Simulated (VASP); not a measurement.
Set up this calculation in VASP 6.6.1, as the native input.

| Property | Result |
| --- | --- |
| Task | single point |
| Functional | PBE |
| Dispersion | D3(BJ) |
| Potentials or basis | VASP PAW PBE potentials, release 64 (Zr_sv, N, F) |
| Cutoff | 520 eV |
| k mesh | 15 × 15 × 1 |
| Occupations | gaussian, width 0.1 eV |
| Spin | no spin polarisation |
| Dipole correction | yes |
| Further INCAR settings | ALGO = Fast; EDIFF = 1e-07; NBANDS = 30 |

The structure of Zr2NF2 lies in POSCAR:

```
Zr2NF2
1.0
    3.1241155263      0.0000000000      0.0000000000
   -1.5620577631      2.7055634101      0.0000000000
    0.0000000000      0.0000000000     34.0000000000
Zr N F
2 1 2
Direct
    0.3333333333      0.6666666667      0.5396902004
    0.6666666667      0.3333333333      0.4603097996
    0.0000000000      0.0000000000      0.5000000000
    0.0000000000      0.0000000000      0.5808833765
    0.0000000000      0.0000000000      0.4191166235
```

The cell was built by a generator and needn't be a form met in nature.

These files were run (other wordings do the same):

INCAR

```
SYSTEM = Zr2NF2
PREC = Accurate
ENCUT = 520
EDIFF = 1E-7
ISMEAR = 0
SIGMA = 0.1
LREAL = .False.
LASPH = .True.
NELM = 80
ALGO = Fast
ISIF = 2
LWAVE = .False.
LCHARG = .False.
LDIPOL = .True.
IDIPOL = 3
DIPOL = 0.5 0.5 0.500
GGA = PE
IVDW = 12
NBANDS = 30
```

KPOINTS

```
Automatic mesh
0
Gamma
  15 15 1
  0 0 0
```

Potentials or basis: VASP PAW PBE potentials, release 64 (Zr_sv, N, F).

Command:

```bash
$ cat potpaw_PBE.64/Zr_sv/POTCAR potpaw_PBE.64/N/POTCAR potpaw_PBE.64/F/POTCAR > POTCAR
$ mpirun -np 1 vasp_std > vasp.out
```

Results of the run:

| Property | Result |
| --- | --- |
| Largest force | 0.028 eV/Å |
| Band gap on the k mesh | none (metal or under the smearing width) |
| Dispersion energy per atom | -0.216 eV |

Caveat: an odd number of electrons without spin polarisation forces a metal; a magnetic or distorted state may lie lower.

Wall time 18 min on 1 thread of AMD EPYC 7R43 64-Core Processor (Zen 3) (shared host), peak memory 0.49 GiB.
